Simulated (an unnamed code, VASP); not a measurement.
**Te2Mo (2H-MoTe2 bilayer, 3R (AB)) in two plane-wave programs**

One calculation is typed for both programs; each brings its own data sets. How far apart do they land? Of the first pair: The structure shown is the start of the unnamed-code relaxation below; VASP solves that cell, so the two are compared at the walk's first step.

Main program and level: unnamed code; plane waves, with VASP 6.6.1 beside it; PBE with D3(BJ).

### Step 1. Starting point

The cell holds 6 atoms: 4 Te and 2 Mo. Cell: a = 3.550 Å, b = 3.550 Å, c = 52.648 Å, α = 90.0°, β = 90.0°, γ = 120.0°. Vacuum lies along c.

### Step 2. The unnamed code: relaxation, PBE with D3(BJ)

The unnamed code runs on its default PAW (the set named soft_2) files.

The two programs are compared at the cell with which this relaxation starts, whose forces are those of its first step.

input.yaml reads:

```yaml
crystal:
  lattice:
    - [3.55, 0.0, 0.0]
    - [-1.775, 3.0743901834, 0.0]
    - [0.0, 0.0, 52.6482052597]
  atoms:
    - { symbol: Te, position: [0.3333333333, 0.6666666667, 0.3969745958] }
    - { symbol: Mo, position: [0.0, 0.0, 0.432817248] }
    - { symbol: Te, position: [0.3333333333, 0.6666666667, 0.4686599003] }
    - { symbol: Te, position: [0.6666666667, 0.3333333333, 0.5313400997] }
    - { symbol: Mo, position: [0.3333333333, 0.6666666667, 0.567182752] }
    - { symbol: Te, position: [0.6666666667, 0.3333333333, 0.6030254042] }
  periodic: [true, true, false]
kpoints:
  mp_grid: { grid: [12, 12, 1] }
hamiltonian:
  xc: pbe
  dispersion: d3bj
scf:
  occupations: { method: fermi_dirac, width: 0.05 }
  convergence: { dr2_threshold: 1.0e-09 }
relax:
  f_tol: 0.004
  max_steps: 90
  cell: {}
output:
  write_potential: true
  write_density: true
  volumetric_format: npy
```

Started as:

```sh
$ dft run input.yaml --threads 4 --pin off --max-ram 8192MiB --backend cpu --events-out ev --progress --plain --runs-dir out
```

Numbers of over 12 decimals in the logs are rounded to 6 here.

What it wrote:

```text
Warning: relax.cell: scf.convergence.dr2_threshold = 1e-9 eV is looser than the 1.38042845272e-10 eV advised for a relaxation that steers and ends on the stress (1e-10 eV for each atom of the cell: 6, times the square of relax.cell.stress_2d_tol = 0.05 N/m over 20.8 Å (the atoms' height at the walk's start and 5 Å past either face), 2.398e-2 GPa, over a crystal's default 0.05). What an SCF threshold leaves in a stress goes as its square root, and in the free energy as the threshold itself, and one threshold admits the most on a small cell: [figures from the program's tests cut] Set scf.convergence.dr2_threshold to 1.38042845272e-10 eV or tighter. [rest of the remark cut]
Engine: dft, x86_64-unknown-linux-gnu
Pseudopotentials: kind: paw
Pseudopotential: Te, paw, valence charge 16, recommended cutoff 420 eV (normal), Te.paw
Pseudopotential: Mo, paw, valence charge 14, recommended cutoff 420 eV (normal), Mo.paw
Functional definition: PBE
  parameter kappa = 0.804
  parameter beta = 0.066725
  exchange = pbe_x(kappa = kappa, mu = beta*pi^2/3)
  correlation = pbe_c(beta = beta)
Crystal: 6 atoms, lattice volume = 574.607 Å³
Basis set: ecut = 420 eV, 11101 PW (Γ), exchange–correlation on 48×48×720 points (8 copies of the dense FFT grid, shifted against one another)
Bands: 56, of which v1, the nominal top of the filled ones, is band 46 counted from 1 (45 counted from 0)
Symmetry: 6 space group operations
Space group: P3m1 (ITA 156), of the structure as read, at distance tolerance 8.3e-5 Å
k-points: 19 of 144 (time reversal used)
Non-local potential: Te, projectors of the file, l = 0: 2, l = 1: 2, l = 2: 2, l = 3: 2
Non-local potential: Mo, projectors of the file, l = 0: 3, l = 1: 2, l = 2: 2, l = 3: 1
PAW form: soft (Blöchl's): semilocal exchange-correlation on the pseudo side does not see the compensation charge
PAW one-centre angular grid: Te, 590 points (default); XC on 64 Gauss nodes
PAW one-centre angular grid: Mo, 590 points (default); XC on 64 Gauss nodes
Initial density: superposition of atomic densities (neutral atoms: chi_scale 0, normalization atom), corrected by the library's trained network
Initial wavefunctions: pseudopotential atomic-orbital guess
Functional: x = pbe(κ = 0.804, μ = 0.219515), c = pbe(β = 0.066725)
SCF iter   1: F=—  HF=-37835.971688 eV  |F-HF|=—  |Δ(HF+E_count)|=         —  Δρ=2.48e-3  dr2=1.14e-1  ethr=1.77e-3  ⟨swp⟩=17.7  Hψ=6938  notcnv=0  defer=1
preconditioner: auto → Resta (q_TF=auto, 2.010 Å⁻¹)  ε∞=2.8  [insulator: Δε(μ)=0.904 eV  Ē_g=7.002 eV  σ=0.050 eV  W_gap=1.00  n_scr=32 (ndim 8)  ℏωp=9.3 eV  f_vac=0.718  D(μ)=0.00/eV (n_scr^D=0)  ε∞_Penn≈2.8  vacuum switching on, ρ_ref=3.6e-3 e/Å³]
SCF iter   2: F=—  HF=-37835.995889 eV  |F-HF|=—  |Δ(HF+E_count)|=   2.42e-2  Δρ=2.10e-3  dr2=3.14e-1  ethr=1.24e-4  ⟨swp⟩=4.2  Hψ=2320  notcnv=0  defer=36
SCF iter   3: F=—  HF=-37835.975298 eV  |F-HF|=—  |Δ(HF+E_count)|=   2.06e-2  Δρ=1.02e-3  dr2=5.26e-3  ethr=1.24e-4  ⟨swp⟩=3.7  Hψ=1663  notcnv=0  defer=36
SCF iter   4: F=—  HF=-37835.977800 eV  |F-HF|=—  |Δ(HF+E_count)|=   2.50e-3  Δρ=1.42e-4  dr2=3.54e-4  ethr=5.72e-6  ⟨swp⟩=3.1  Hψ=1631  notcnv=0  defer=36
SCF iter   5: F=—  HF=-37835.977851 eV  |F-HF|=—  |Δ(HF+E_count)|=   5.08e-5  Δρ=1.08e-4  dr2=8.43e-4  ethr=3.84e-7  ⟨swp⟩=3.5  Hψ=1734  notcnv=0  defer=36
SCF iter   6: F=—  HF=-37835.977807 eV  |F-HF|=—  |Δ(HF+E_count)|=   4.44e-5  Δρ=4.03e-5  dr2=3.52e-5  ethr=3.84e-7  ⟨swp⟩=2.7  Hψ=1395  notcnv=0  defer=36
SCF iter   7: F=—  HF=-37835.977819 eV  |F-HF|=—  |Δ(HF+E_count)|=   1.28e-5  Δρ=5.56e-5  dr2=6.63e-5  ethr=3.83e-8  ⟨swp⟩=3.4  Hψ=2153  notcnv=0  defer=36
SCF iter   8: F=—  HF=-37835.977813 eV  |F-HF|=—  |Δ(HF+E_count)|=   6.24e-6  Δρ=9.05e-6  dr2=5.81e-7  ethr=3.83e-8  ⟨swp⟩=2.7  Hψ=1353  notcnv=0  defer=36
SCF iter   9: F=—  HF=-37835.977880 eV  |F-HF|=—  |Δ(HF+E_count)|=   6.72e-5  Δρ=2.64e-6  dr2=1.42e-7  ethr=6.31e-10  ⟨swp⟩=3.7  Hψ=2305  notcnv=0  defer=36
SCF iter  10: F=—  HF=-37835.977880 eV  |F-HF|=—  |Δ(HF+E_count)|=   5.36e-8  Δρ=2.96e-6  dr2=2.41e-7  ethr=1.54e-10  ⟨swp⟩=3.2  Hψ=1996  notcnv=0  defer=36
SCF iter  11: F=—  HF=-37835.977880 eV  |F-HF|=—  |Δ(HF+E_count)|=   2.05e-8  Δρ=1.20e-6  dr2=2.40e-8  ethr=1.54e-10  ⟨swp⟩=2.8  Hψ=1373  notcnv=0  defer=36
SCF iter  12: F=—  HF=-37835.977880 eV  |F-HF|=—  |Δ(HF+E_count)|=   3.47e-9  Δρ=4.82e-7  dr2=1.75e-9  ethr=2.61e-11  ⟨swp⟩=2.6  Hψ=1435  notcnv=0  defer=36
[...]
SCF iter   1: F=—  HF=-37836.203275 eV  |F-HF|=—  |Δ(HF+E_count)|=         —  Δρ=1.78e-5  dr2=2.50e-7  ethr=8.51e-8  ⟨swp⟩=7.1  Hψ=12091  notcnv=0
preconditioner: auto → Resta (q_TF=auto, 2.019 Å⁻¹)  ε∞=2.6  [insulator: Δε(μ)=0.899 eV  Ē_g=7.337 eV  σ=0.050 eV  W_gap=1.00  n_scr=32 (ndim 8)  ℏωp=9.4 eV  f_vac=0.724  D(μ)=0.00/eV (n_scr^D=0)  ε∞_Penn≈2.6  vacuum switching on, ρ_ref=3.9e-3 e/Å³]
SCF iter   2: F=—  HF=-37836.203284 eV  |F-HF|=—  |Δ(HF+E_count)|=   8.42e-6  Δρ=8.82e-6  dr2=6.60e-8  ethr=2.72e-10  ⟨swp⟩=4.4  Hψ=2978  notcnv=0
SCF iter   3: F=—  HF=-37836.203284 eV  |F-HF|=—  |Δ(HF+E_count)|=   1.10e-7  Δρ=2.76e-6  dr2=1.45e-7  ethr=7.17e-11  ⟨swp⟩=2.9  Hψ=2103  notcnv=0
SCF iter   4: F=—  HF=-37836.203284 eV  |F-HF|=—  |Δ(HF+E_count)|=   1.03e-8  Δρ=1.35e-6  dr2=1.89e-8  ethr=7.17e-11  ⟨swp⟩=3.0  Hψ=1678  notcnv=0
SCF iter   5: F=—  HF=-37836.203284 eV  |F-HF|=—  |Δ(HF+E_count)|=   2.36e-9  Δρ=5.89e-7  dr2=9.17e-9  ethr=2.06e-11  ⟨swp⟩=2.8  Hψ=1435  notcnv=0
SCF iter   6: F=-37836.203284 eV  HF=-37836.203284 eV  |F-HF|=1.51e-9  |Δ(HF+E_count)|=   1.14e-9  Δρ=1.92e-7  dr2=1.89e-10  ethr=1.09e-12  ⟨swp⟩=15.9  Hψ=9177  notcnv=0
SCF 7 converged in 6 iterations: F = -37836.203284 eV  dr2 = 1.89e-10
relax step   7: F+E_penalty+E_count = -37836.20328388 eV  Δ(F+E_penalty+E_count) = +7.541e-4 eV  max|allowed force component| = 2.019e-3 eV/Å  Δτ_max = 0.0000 Å  P = +0.028 N/m  Ω = 560.111 Å³  fix = [c, alpha, beta]  reactions: c +0.000 N/m  stress off target by 2.80e-2 N/m on what of the cell is left free  SCF on the basis re-selected at this cell (its energy is not comparable with the rows above)  (6 SCF iters)
basis re-selected at this cell: Δ(F+E_penalty+E_count) = +7.541e-4 eV, ΔP = +0.003 N/m vs the last step (what re-selecting the basis moved, of the pressure what is left beyond the Pulay correction that the steps carried, after the strain that the cell walked since its last selection, with what the two solves' SCF thresholds leave and, on support functions, any second-order correction that the steps lacked; it is no m [...]
WARN: The output density's exchange-correlation potential varies sharply where the density is thin. Do not read a vacuum level from v_tot or v_xc, or from such a field of the output density. On a cell that repeats whose density bears no net charge and no dipole along the vacuum's axis use v_es (v_loc + v_h of the components); under efield.dipole_correction with no amplitude use v_es + v_field, which holds any externa [...]
SCF converged after 6 iterations
Free energy (F): -37836.203284 eV
Harris-Foulkes:  -37836.203284 eV  (|F-HF|=1.51e-9)
Internal energy: -37836.203268 eV  (E = F + TS)
E sigma→0 (E₀):  -37836.203276 eV
Entropy (-TS):   -0.000015 eV (-0.003 meV/atom)
Fermi energy:    -4.242395 eV
--- Per-component energies (eV) ---
  E_band       = -2722.081531
  E_kinetic    = 1609.620591
  E_local      = -640786.996093  (includes V_loc(G=0)·N_el)
  E_nonlocal   = -952.624022
  E_hartree    = 320047.729661
  E_xc         = -865.950161
  E_vxc        = -877.140996  (∫ρ·V_xc dr)
  E_paw        = -25053.946252  (= ΣΔE_a)
  E_vpaw       = -1810.398858  (= ΣTr[D̂ρ^β])
  E_aug_tail   = -0.000614  (compensation charges beyond the density's cutoff)
  E_ewald      = 308168.802207
  E_disp       = -2.838585  (pairwise vdW)
  E_smearing   = -0.000015  (= −TS)
  E_closure    = 0.000000  (closes the sum)
  Σ components = -37836.203284   (vs F -37836.203284, Δ=0.00e0)
--- Forces (eV/Å), atoms counted from 1 ---
  atom   1  Te     0.00000000     0.00000000    -0.00102050
  atom   2  Mo     0.00000000    -0.00000000    -0.00201875
  atom   3  Te    -0.00000000     0.00000000     0.00001917
  atom   4  Te    -0.00000000     0.00000000     0.00053731
  atom   5  Mo     0.00000000    -0.00000000     0.00121708
  atom   6  Te    -0.00000000     0.00000000     0.00126725
  max |Σ_I F_I| component: 1.56e-6 eV/Å
--- 2D stress c σ (N/m, compression-positive) ---
        0.027990       0.000000       0.000000
        0.000000       0.027990       0.000000
        0.000000       0.000000       0.000000
  P = ½ c Tr σ = 0.0280 N/m
--- Band table (eV; the first three rows and the last of 19) ---
  k-point 0: bands = [... 42 lower, -5.6303, -5.6303, -5.5484, -4.6600, -1.7689, -1.7689, -1.6097, -1.6097, ... 6 higher]
  k-point 1: bands = [... 42 lower, -5.7151, -5.5657, -5.4851, -4.6958, -2.1535, -2.0348, -1.9518, -1.8454, ... 6 higher]
  k-point 2: bands = [... 42 lower, -5.8944, -5.5941, -5.5142, -5.0019, -2.8915, -2.7278, -2.6087, -2.3724, ... 6 higher]
  k-point 18: bands = [... 42 lower, -6.7296, -6.5856, -4.8834, -4.7874, -3.6872, -3.6296, -3.1083, -3.0457, ... 6 higher]
  the weakly bound empty levels are not read free of the cell's end (no_gap_told)
--- Relaxed structure (6 steps of the walk, 4 accepted, 1 SCFs on fresh bases) ---
  F+E_penalty+E_count = -37836.20328388 eV   max|allowed force component| = 2.019e-3 eV/Å   (the final SCF, on the basis selected at the relaxed cell)
  cell:  # Å, volume = 560.1107 Å³
    - [3.504934, -1.667777226530868e-18, 0]
    - [-1.752467, 3.035362, 0]
    - [0, 0, 52.6482052597]
  atoms:
    - { symbol: Te, position: [0.333333, 0.666667, 0.400394] }
    - { symbol: Mo, position: [-1.508044844604092e-17, -2.4671622769088904e-17, 0.434896] }
    - { symbol: Te, position: [0.333333, 0.666667, 0.469311] }
    - { symbol: Te, position: [0.666667, 0.333333, 0.530655] }
    - { symbol: Mo, position: [0.333333, 0.666667, 0.565148] }
    - { symbol: Te, position: [0.666667, 0.333333, 0.599596] }
```

The job ended after 4 min (4 threads of Intel Xeon at 2.50GHz (Skylake/Cascade Lake), shared host; peak memory 1.3 GiB).

Reading the cycles: dr2 is the Hartree energy of the density residual (eV), the measure of convergence; HF is the Harris–Foulkes estimate of the energy, which meets the free energy F at convergence.

(Continued in part 2 of 2.)

[Lines on the potential files, build, host, timing and source positions are cut from VASP's logs without a mark.]

[Logs are printed without paths, hosts, clocks, repeated set-up lines and the standing remarks that a program may print on its own settings, such as how far it seeks lower states.]

[Hosts, paths, dates, database ids (printed as entryN), source tags and the programs' standing remarks are cut or masked in the printed files.]

[VASP runs that did not converge can be left out without a line of their own.]
